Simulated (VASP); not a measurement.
## From one sheet to two: SnS monolayer

What are the lattice, gap and band positions of SnS monolayer, and what does a second sheet change?

Program: VASP 6.6.1. Level of theory: PBE with D3(BJ); plane waves and PAW (Sn, S), in the first sound run; inputs show where later runs differ. Results are calculated unless marked as measured.

## (1) The structure

The cell holds 4 atoms: 2 Sn and 2 S. Cell: a = 4.300 Å, b = 4.060 Å, c = 22.000 Å, α = 90.0°, β = 90.0°, γ = 90.0°. Vacuum lies along c.

As a file:

```cif
data_structure
_symmetry_space_group_name_H-M 'P 1'
_symmetry_Int_Tables_number 1
_cell_length_a 4.3000
_cell_length_b 4.0600
_cell_length_c 22.0000
_cell_angle_alpha 90.000
_cell_angle_beta 90.000
_cell_angle_gamma 90.000
_cell_volume 384.08
loop_
_atom_site_label
_atom_site_type_symbol
_atom_site_fract_x
_atom_site_fract_y
_atom_site_fract_z
_atom_site_occupancy
Sn1 Sn 0.12000 0.00000 0.56364 1
Sn2 Sn 0.62000 0.50000 0.43636 1
S3 S 0.50000 0.50000 0.55455 1
S4 S 0.00000 0.00000 0.44545 1
```

## (2) Relaxing the monolayer

The sheet's cell relaxes in its plane with the atoms, while the vacuum is kept.

Contents of INCAR:

```
SYSTEM = SnS
PREC = Normal
ENCUT = 350
EDIFF = 1E-06
NELM = 120
ISMEAR = 0
SIGMA = 0.03
LREAL = .FALSE.
ALGO = Normal
GGA = PE
IVDW = 12
NBANDS = 16
LORBIT = 11
LWAVE = .FALSE.
LCHARG = .FALSE.
KPAR = 4
IBRION = 2
NSW = 50
ISIF = 3
EDIFFG = -0.015
POTIM = 0.4
IDIPOL = 3
LDIPOL = .TRUE.
DIPOL = 0.5 0.5 0.5
LATTICE_CONSTRAINTS = .TRUE. .TRUE. .FALSE.
```

Contents of POSCAR:

```
SnS
1.0
    4.3000000000      0.0000000000      0.0000000000
    0.0000000000      4.0600000000      0.0000000000
    0.0000000000      0.0000000000     22.0000000000
Sn S
2 2
Direct
    0.1200000000      0.0000000000      0.5636363636
    0.6200000000      0.5000000000      0.4363636364
    0.5000000000      0.5000000000      0.5545454545
    0.0000000000      0.0000000000      0.4454545455
```

Contents of KPOINTS:

```
Automatic mesh
0
Gamma
7 8 1
0 0 0
```

Potentials, in the order of the species: Sn and S (PBE family, release 64).

The run is started by

```
mpirun -np 4 vasp_std
```

The runs that follow: A second relaxation; vacuum level and density of states; the slab in a field, field -0.1; the slab in a field, field 0.1; with spin-orbit coupling; A rigid stacking; relaxing the bilayer; levels and bands of the bilayer; derived quantities.

Q: Predict the monolayer gap, gap with spin orbit, interlayer gap and bilayer gap.

The monolayer relaxes to a = 4.346 Å and b = 4.068 Å and has a gap of 1.66 eV (1.58 eV with spin-orbit coupling). The ionisation potential is 4.72 eV at both faces. Of 8 rigid stackings the lowest has the upper sheet turned by 180 degrees and shifted by (0.50, 0.00) in cell vectors, and the highest lies 22.7 meV/Å² above it. Relaxed, the sheets lie 2.60 Å apart and bind by 34.3 meV/Å². The next stacking lies close, and only the lowest was relaxed, so the order could change. The second sheet narrows the gap, to 1.19 eV. All runs are without spin polarisation. The bilayer keeps the monolayer's lattice, and only high-symmetry stackings were tried. Semilocal gaps are too small.

* lattice a: 4.35 Å
* monolayer gap: 1.66 eV
* gap with spin orbit: 1.58 eV
* binding energy: -34.3 meV/Å²
* interlayer gap: 2.60 Å
* bilayer gap: 1.19 eV
* polarisability per area of the slab or monolayer: 0.431 Å

Levels against the vacuum, binding and the bilayer's gap are without spin-orbit coupling.

Measured cost of this study's runs, whether or not they are used above (VASP, SnS, k-mesh 7×8×1, cutoff 350 eV), all on 4 MPI ranks of AMD EPYC 9R45 (Zen 5), shared host:

| run | level | atoms | runs | wall time |
| --- | --- | --- | --- | --- |
| cell relaxation | PBE+D3(BJ) | 4 | 2 | 9.8 to 69 s each |
| SCF and bands | PBE+D3(BJ) | 4 | 1 | 19 s |
| SCF | PBE+D3(BJ) | 4 | 2 | 9.2 to 9.4 s each |
| SCF and bands | PBE+D3(BJ), spin-orbit | 4 | 1 | 1.9 min |
| SCF | PBE+D3(BJ) | 8 | 8 | 16 to 17 s each |
| relaxation of atoms | PBE+D3(BJ) | 8 | 1 | 3.2 min |
| SCF and bands | PBE+D3(BJ) | 8 | 1 | 43 s |

[Lines on the potential files, build, host, timing and source positions are cut from VASP's logs without a mark.]

[Logs are printed without paths, hosts, clocks, repeated set-up lines and the standing remarks that a program may print on its own settings, such as how far it seeks lower states.]

[Hosts, paths, dates, database ids (printed as entryN), source tags and the programs' standing remarks are cut or masked in the printed files.]

[Runs that stopped without an error message from VASP are left out.]

[In band tables of VASP the shares of atoms and orbitals are scaled to a sum of 1 inside the atoms' spheres.]
